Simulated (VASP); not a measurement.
A VASP calculation is set up with these files.

File KPOINTS:
```
Automatic mesh
0
Gamma
9 9 5
0 0 0
```

INCAR:
```
SYSTEM = Pb
PREC = Accurate
ENCUT = 400
EDIFF = 1E-6
NELM = 3
ALGO = Normal
LREAL = .FALSE.
LASPH = .TRUE.
ISMEAR = 1
SIGMA = 0.1
GGA = PE
LMAXMIX = 4
LWAVE = .FALSE.
LCHARG = .FALSE.
ISIF = 2
```

### POSCAR
```
Pb
1
    3.4715900000     0.0000000000     0.0000000000
   -1.7357950000     3.0064850000     0.0000000000
    0.0000000000     0.0000000000     5.9973900000
Pb
2
Direct
  0.3333330000   0.6666670000   0.2500000000
  0.6666670000   0.3333330000   0.7500000000
```

POTCAR, in this order: Pb_d (PBE.64 set). Program: vasp_std.

The resulting files:

### standard output
```
 POSCAR found type information on POSCAR Pb
 POSCAR found :  1 types and       2 ions
 Reading from existing POTCAR
 Reading from existing POTCAR
 LDA part: xc-table for (Slater+PW92), standard interpolation
 POSCAR, INCAR and KPOINTS ok, starting setup
 WAVECAR not read
 entering main loop
       N       E                     dE             d eps       ncg     rms          rms(c)
DAV:   1     0.263495975865E+03    0.26350E+03   -0.12788E+04  1296   0.157E+03
DAV:   2     0.103132559719E+02   -0.25318E+03   -0.25020E+03  1298   0.405E+02
DAV:   3    -0.662566047982E+01   -0.16939E+02   -0.16818E+02  1586   0.135E+02

 -----------------------------------------------------------------------------
|                                                                             |
|           W    W    AA    RRRRR   N    N  II  N    N   GGGG   !!!           |
|           W    W   A  A   R    R  NN   N  II  NN   N  G    G  !!!           |
|           W    W  A    A  R    R  N N  N  II  N N  N  G       !!!           |
|           W WW W  AAAAAA  RRRRR   N  N N  II  N  N N  G  GGG   !            |
|           WW  WW  A    A  R   R   N   NN  II  N   NN  G    G                |
|           W    W  A    A  R    R  N    N  II  N    N   GGGG   !!!           |
|                                                                             |
|     The electronic self-consistency was not achieved in the given           |
|     number of steps (NELM). The forces and other quantities evaluated       |
|     might not be reliable so examine the results carefully. If you find     |
|     spurious results, we suggest increasing NELM, if you were close to      |
|     convergence or switching to a different ALGO or adjusting the           |
|     density mixing parameters otherwise.                                    |
|                                                                             |
 -----------------------------------------------------------------------------

   1 F= -.66256605E+01 E0= -.66250890E+01  d E =-.171430E-02
```

OUTCAR:
```
------------------------ aborting loop EDIFF was not reached (unconverged)  ----------------------------
  FORCE on cell =-STRESS in cart. coord.  units (eV):
  Direction    XX          YY          ZZ          XY          YZ          ZX
  --------------------------------------------------------------------------------------
  Total        0.0058999      0.0058999     -0.4123900     -0.0000000      0.0000000     -0.0000000
  in kB        0.1510091      0.1510091    -10.5552602     -0.0000000      0.0000000     -0.0000000
  external PRESSURE =      -3.4177473 kB  Pullay stress =       0.0000000 kB
  volume of cell :       62.60
      direct lattice vectors                 reciprocal lattice vectors
     3.471590000  0.000000000  0.000000000     0.288052449  0.166307166  0.000000000
    -1.735795000  3.006485000  0.000000000     0.000000000  0.332614332  0.000000000
     0.000000000  0.000000000  5.997390000     0.000000000  0.000000000  0.166739198
 POSITION                                       TOTAL-FORCE (eV/Angst)
 -----------------------------------------------------------------------------------
     -0.00000      2.00432      1.49935        -0.000000      0.000000      0.000000
      1.73580      1.00216      4.49804         0.000000     -0.000000      0.000000
 -----------------------------------------------------------------------------------
    total drift:                               -0.000242      0.000140      0.000008
  FREE ENERGIE OF THE ION-ELECTRON SYSTEM (eV)
  ---------------------------------------------------
  free  energy   TOTEN  =        -6.6256604798 eV

  energy  without entropy=       -6.6239461831  energy(sigma->0) =       -6.62508905
```
(Selected blocks of OUTCAR.)

### Question
Read input and log: which fault does this run have?
A) IBRION is misspelt, so VASP ignores the line and takes its default
B) NBANDS is too small to hold all electrons
C) NELM is too small, so the electronic loop ends before EDIFF is met
D) LEPSILON was set with a meta-GGA

### Answer
C, NELM is too small, so the electronic loop ends before EDIFF is met. Convergence was not reached. Against the sound run, the energy per atom (σ→0) rises by 0.231 eV/atom; the pressure drops by 0.83 GPa.

To mend it, set NELM = 100.

The mended run (PBE GGA, plane waves, VASP's PBE PAW potentials (set 64)) converges, and its OSZICAR ends with
```
   1 F= -.70869263E+01 E0= -.70862741E+01  d E =-.195668E-02
```

The structure comes from a computed database's Pb entry (P6_3/mmc); how it stands against other phases isn't given here. The cell was not relaxed at this level.
